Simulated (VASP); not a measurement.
Method: LDA (Ceperley-Alder, Perdew-Zunger), VASP's LDA PAW potentials (set 64) (plane waves; VASP 6.6.1).

VASP ran on this input.

**POSCAR**
```
AlB2
1.0
  1.5017691337  -2.6011399876   0.0000000000
  1.5017691337   2.6011399876   0.0000000000
  0.0000000000   0.0000000000   3.2670713237
Al B
1 2
Cartesian
  0.0000000000   0.0000000000   0.0000000000
  1.5017691337   0.8670483966   1.6335356619
  1.5017691337  -0.8670483966   1.6335356619
```

KPOINTS:
```
Automatic mesh
0
Gamma
  12 12 9
0 0 0
```

INCAR:
```
! general
SYSTEM = AlB2
PREC   = Accurate
ENCUT  = 520
LREAL  = .FALSE.
LASPH  = .TRUE.

! electronic loop
EDIFF  = 1E-7
NELM   = 100
ALGO   = Normal

! smearing
ISMEAR = 1
SIGMA  = 0.1

! ions
IBRION = 2
NSW    = 30
ISIF   = 4
EDIFFG = -0.01

! output
LWAVE  = .FALSE.
LCHARG = .FALSE.
```

POTCAR, in this order: Al B (LDA.64 set). Program: vasp_std.

**Question.** Predict the energy per atom (σ→0), band gap (on the k-mesh).

**Answer.** 
The energy per atom (σ→0) is -6.444 eV/atom. The band gap (on the k-mesh) is none (metal, semimetal or under 0.01 eV).

### OSZICAR
```
...
   2 F= -.19333313E+02 E0= -.19333077E+02  d E =-.703803E-03
       N       E                     dE             d eps       ncg     rms          rms(c)
DAV:   1    -0.193335994181E+02   -0.28668E-03   -0.35347E-03  2224   0.526E-01    0.398E-02
DAV:   2    -0.193335166358E+02    0.82782E-04   -0.21245E-04  2000   0.991E-02    0.188E-02
DAV:   3    -0.193335031443E+02    0.13492E-04   -0.60793E-05  1960   0.486E-02    0.608E-03
DAV:   4    -0.193335025414E+02    0.60289E-06   -0.23124E-06  1928   0.126E-02    0.172E-03
DAV:   5    -0.193335025163E+02    0.25095E-07   -0.17251E-07  1600   0.278E-03
   3 F= -.19333503E+02 E0= -.19333277E+02  d E =-.893605E-03
```

The compound is AlB2 in the AlB2 type structure. This cell is one point of a volume scan, at 1.03 of the reference volume. Symmetry was kept, so distortions that lower it aren't found. The electron count is odd and the run is not spin-polarised, which forces a metal.
